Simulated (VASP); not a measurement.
OSZICAR of a VASP run on Ga₃₁P₃₂:

File OSZICAR:
```
...
RMM:   9    -0.272295375258E+03    0.84152E-01   -0.91591E-01   640   0.155E+00    0.107E+00
RMM:  10    -0.272281342706E+03    0.14033E-01   -0.12899E-01   645   0.704E-01    0.584E-01
RMM:  11    -0.272290647395E+03   -0.93047E-02   -0.29263E-02   659   0.328E-01    0.615E-01
RMM:  12    -0.272288334889E+03    0.23125E-02   -0.96130E-03   661   0.167E-01    0.260E-01
RMM:  13    -0.272289724469E+03   -0.13896E-02   -0.43261E-03   659   0.103E-01    0.205E-01
RMM:  14    -0.272290313302E+03   -0.58883E-03   -0.15123E-03   642   0.734E-02    0.115E-01
RMM:  15    -0.272290434242E+03   -0.12094E-03   -0.78040E-04   657   0.416E-02    0.123E-01
RMM:  16    -0.272290389881E+03    0.44361E-04   -0.37917E-04   650   0.312E-02    0.621E-02
RMM:  17    -0.272290375317E+03    0.14564E-04   -0.18550E-04   634   0.199E-02    0.274E-02
RMM:  18    -0.272290384439E+03   -0.91217E-05   -0.34124E-05   448   0.107E-02
   1 F= -.27229038E+03 E0= -.27225749E+03  d E =-.272290E+03  mag=     3.0000
       N       E                     dE             d eps       ncg     rms          rms(c)
DAV:   1    -0.272406365978E+03   -0.11599E+00   -0.22082E+00   704   0.267E+00    0.997E-01
RMM:   2    -0.272419878157E+03   -0.13512E-01   -0.17422E-01   641   0.872E-01    0.285E-01
RMM:   3    -0.272422040361E+03   -0.21622E-02   -0.29344E-02   660   0.369E-01    0.180E-01
RMM:   4    -0.272422113076E+03   -0.72715E-04   -0.55786E-03   690   0.159E-01    0.163E-01
RMM:   5    -0.272422144027E+03   -0.30951E-04   -0.12480E-03   658   0.759E-02    0.127E-01
RMM:   6    -0.272422101590E+03    0.42437E-04   -0.10366E-03   650   0.476E-02    0.967E-02
RMM:   7    -0.272422092614E+03    0.89759E-05   -0.29238E-04   638   0.290E-02    0.431E-02
RMM:   8    -0.272422088348E+03    0.42658E-05   -0.11581E-04   571   0.167E-02    0.263E-02
RMM:   9    -0.272422083258E+03    0.50899E-05   -0.33021E-05   448   0.943E-03
   2 F= -.27242208E+03 E0= -.27238737E+03  d E =-.131699E+00  mag=     3.0000
       N       E                     dE             d eps       ncg     rms          rms(c)
DAV:   1    -0.272432019437E+03   -0.99311E-02   -0.27700E-01   720   0.951E-01    0.355E-01
RMM:   2    -0.272433799327E+03   -0.17799E-02   -0.22255E-02   640   0.312E-01    0.105E-01
RMM:   3    -0.272434052133E+03   -0.25281E-03   -0.35758E-03   654   0.132E-01    0.614E-02
RMM:   4    -0.272434072853E+03   -0.20720E-04   -0.75227E-04   694   0.579E-02    0.584E-02
RMM:   5    -0.272434074411E+03   -0.15576E-05   -0.15329E-04   629   0.266E-02    0.440E-02
RMM:   6    -0.272434072774E+03    0.16368E-05   -0.13631E-04   587   0.170E-02    0.350E-02
RMM:   7    -0.272434068773E+03    0.40013E-05   -0.38534E-05   466   0.104E-02
   3 F= -.27243407E+03 E0= -.27239885E+03  d E =-.143684E+00  mag=     3.0000
       N       E                     dE             d eps       ncg     rms          rms(c)
DAV:   1    -0.272434215979E+03   -0.14320E-03   -0.65673E-03   752   0.148E-01    0.583E-02
RMM:   2    -0.272434259746E+03   -0.43766E-04   -0.57211E-04   640   0.491E-02    0.190E-02
RMM:   3    -0.272434271088E+03   -0.11343E-04   -0.10164E-04   606   0.216E-02    0.143E-02
RMM:   4    -0.272434270340E+03    0.74845E-06   -0.20879E-05   407   0.968E-03
   4 F= -.27243427E+03 E0= -.27239896E+03  d E =-.143886E+00  mag=     3.0000
       N       E                     dE             d eps       ncg     rms          rms(c)
DAV:   1    -0.272450357002E+03   -0.16086E-01   -0.51174E-01   656   0.126E+00    0.419E-01
RMM:   2    -0.272453285292E+03   -0.29283E-02   -0.35310E-02   641   0.405E-01    0.118E-01
RMM:   3    -0.272453857468E+03   -0.57218E-03   -0.61295E-03   656   0.177E-01    0.105E-01
RMM:   4    -0.272453859246E+03   -0.17788E-05   -0.11827E-03   686   0.774E-02    0.903E-02
RMM:   5    -0.272453852173E+03    0.70733E-05   -0.24494E-04   654   0.359E-02    0.764E-02
RMM:   6    -0.272453819025E+03    0.33148E-04   -0.20861E-04   626   0.232E-02    0.530E-02
RMM:   7    -0.272453816718E+03    0.23071E-05   -0.88844E-05   574   0.151E-02
   5 F= -.27245382E+03 E0= -.27241768E+03  d E =-.195464E-01  mag=     3.0000
       N       E                     dE             d eps       ncg     rms          rms(c)
DAV:   1    -0.272457687051E+03   -0.38680E-02   -0.70283E-01   704   0.148E+00    0.493E-01
RMM:   2    -0.272461753646E+03   -0.40666E-02   -0.48800E-02   642   0.475E-01    0.140E-01
RMM:   3    -0.272462556724E+03   -0.80308E-03   -0.86082E-03   657   0.208E-01    0.123E-01
RMM:   4    -0.272462568621E+03   -0.11898E-04   -0.16118E-03   687   0.910E-02    0.105E-01
RMM:   5    -0.272462550770E+03    0.17851E-04   -0.35610E-04   653   0.423E-02    0.852E-02
RMM:   6    -0.272462507675E+03    0.43095E-04   -0.24257E-04   632   0.263E-02    0.592E-02
RMM:   7    -0.272462510497E+03   -0.28222E-05   -0.11748E-04   610   0.173E-02    0.279E-02
RMM:   8    -0.272462508074E+03    0.24236E-05   -0.43325E-05   474   0.108E-02
   6 F= -.27246251E+03 E0= -.27242550E+03  d E =-.282377E-01  mag=     3.0000
       N       E                     dE             d eps       ncg     rms          rms(c)
DAV:   1    -0.272472933854E+03   -0.10423E-01   -0.58939E-01   672   0.121E+00    0.325E-01
RMM:   2    -0.272475836516E+03   -0.29027E-02   -0.32632E-02   640   0.364E-01    0.885E-02
RMM:   3    -0.272476546753E+03   -0.71024E-03   -0.67280E-03   680   0.164E-01    0.108E-01
RMM:   4    -0.272476575351E+03   -0.28598E-04   -0.86673E-04   672   0.662E-02    0.979E-02
RMM:   5    -0.272476522418E+03    0.52932E-04   -0.18730E-04   639   0.304E-02    0.727E-02
RMM:   6    -0.272476497861E+03    0.24557E-04   -0.15665E-04   607   0.199E-02    0.377E-02
RMM:   7    -0.272476506270E+03   -0.84089E-05   -0.86677E-05   558   0.138E-02
   7 F= -.27247651E+03 E0= -.27243953E+03  d E =-.139982E-01  mag=     3.0000
       N       E                     dE             d eps       ncg     rms          rms(c)
DAV:   1    -0.272470810446E+03    0.56874E-02   -0.27085E+00   640   0.261E+00    0.736E-01
RMM:   2    -0.272484263389E+03   -0.13453E-01   -0.15194E-01   640   0.783E-01    0.199E-01
RMM:   3    -0.272487639817E+03   -0.33764E-02   -0.31926E-02   685   0.354E-01    0.238E-01
RMM:   4    -0.272487748730E+03   -0.10891E-03   -0.38790E-03   667   0.142E-01    0.216E-01
RMM:   5    -0.272487490476E+03    0.25825E-03   -0.96094E-04   659   0.668E-02    0.157E-01
RMM:   6    -0.272487400827E+03    0.89648E-04   -0.65814E-04   648   0.422E-02    0.773E-02
RMM:   7    -0.272487438833E+03   -0.38005E-04   -0.32308E-04   663   0.277E-02    0.377E-02
RMM:   8    -0.272487426995E+03    0.11838E-04   -0.83456E-05   526   0.152E-02    0.237E-02
RMM:   9    -0.272487421076E+03    0.59194E-05   -0.34353E-05   441   0.887E-03
   8 F= -.27248742E+03 E0= -.27245068E+03  d E =-.249130E-01  mag=     3.0000
       N       E                     dE             d eps       ncg     rms          rms(c)
DAV:   1    -0.272489067249E+03   -0.16403E-02   -0.83181E-01   704   0.139E+00    0.387E-01
RMM:   2    -0.272493185395E+03   -0.41181E-02   -0.46105E-02   640   0.417E-01    0.112E-01
RMM:   3    -0.272494166315E+03   -0.98092E-03   -0.94857E-03   673   0.186E-01    0.121E-01
RMM:   4    -0.272494200610E+03   -0.34295E-04   -0.12012E-03   684   0.759E-02    0.107E-01
RMM:   5    -0.272494131571E+03    0.69039E-04   -0.27216E-04   631   0.342E-02    0.738E-02
RMM:   6    -0.272494111000E+03    0.20570E-04   -0.21058E-04   610   0.228E-02    0.315E-02
RMM:   7    -0.272494117534E+03   -0.65333E-05   -0.71609E-05   530   0.137E-02
   9 F= -.27249412E+03 E0= -.27245749E+03  d E =-.669646E-02  mag=     3.0000
       N       E                     dE             d eps       ncg     rms          rms(c)
DAV:   1    -0.272494070725E+03    0.40276E-04   -0.20859E-02   752   0.221E-01    0.650E-02
RMM:   2    -0.272494174688E+03   -0.10396E-03   -0.12573E-03   640   0.677E-02    0.229E-02
RMM:   3    -0.272494203325E+03   -0.28637E-04   -0.28539E-04   651   0.315E-02    0.211E-02
RMM:   4    -0.272494204565E+03   -0.12399E-05   -0.35785E-05   444   0.131E-02
  10 F= -.27249420E+03 E0= -.27245764E+03  d E =-.678349E-02  mag=     3.0000
       N       E                     dE             d eps       ncg     rms          rms(c)
DAV:   1    -0.272496198619E+03   -0.19953E-02   -0.10511E-01   664   0.588E-01    0.208E-01
RMM:   2    -0.272496818440E+03   -0.61982E-03   -0.78655E-03   640   0.192E-01    0.546E-02
RMM:   3    -0.272496934268E+03   -0.11583E-03   -0.13979E-03   665   0.828E-02    0.457E-02
RMM:   4    -0.272496937732E+03   -0.34639E-05   -0.26194E-04   681   0.361E-02    0.394E-02
RMM:   5    -0.272496936694E+03    0.10380E-05   -0.62804E-05   571   0.172E-02
  11 F= -.27249694E+03 E0= -.27246022E+03  d E =-.273213E-02  mag=     3.0000
       N       E                     dE             d eps       ncg     rms          rms(c)
DAV:   1    -0.272496934335E+03    0.33965E-05   -0.81881E-04   736   0.526E-02    0.203E-02
RMM:   2    -0.272496940289E+03   -0.59531E-05   -0.65910E-05   595   0.178E-02    0.133E-02
RMM:   3    -0.272496940516E+03   -0.22770E-06   -0.10748E-05   366   0.758E-03    0.111E-02
RMM:   4    -0.272496940791E+03   -0.27460E-06   -0.23560E-06   353   0.331E-03
  12 F= -.27249694E+03 E0= -.27246019E+03  d E =-.273623E-02  mag=     3.0000
       N       E                     dE             d eps       ncg     rms          rms(c)
DAV:   1    -0.272497257940E+03   -0.31742E-03   -0.27785E-02   672   0.301E-01    0.964E-02
RMM:   2    -0.272497410277E+03   -0.15234E-03   -0.18740E-03   640   0.944E-02    0.244E-02
RMM:   3    -0.272497439740E+03   -0.29462E-04   -0.33697E-04   657   0.417E-02    0.227E-02
RMM:   4    -0.272497441378E+03   -0.16386E-05   -0.60520E-05   578   0.184E-02
  13 F= -.27249744E+03 E0= -.27246066E+03  d E =-.500587E-03  mag=     3.0000
```

Task: Which electronic solver shows in the log?

Result: It is blocked Davidson (DAV) for the opening steps and then RMM-DIIS (RMM), the sequence of ALGO = Fast. The INCAR had ALGO = Fast.

Task: How was spin treated?

Result: Collinear spin (ISPIN = 2): the summary line carries one mag value, 3.00 μB in the cell.

Task: Can the final energy be trusted as converged?

Result: Self-consistency was reached. It stopped with EDIFF = 1E-5, NELM = 100, NSW = 60 and EDIFFG = -0.03 after 13 ionic steps (PBE GGA, plane waves, VASP's PBE PAW potentials (set 64)). The cell is charged, with a uniform compensating background. The supercell is sampled at Γ alone, which is coarse: total energies, pressure and levels can be off, energies of defects by several tenths of an eV.

The cell is a supercell with a defect, built from GaP (zinc blende): vac_Ga, charge -2. The total moment is imposed (NUPDOWN), so this need not be the lowest spin state.
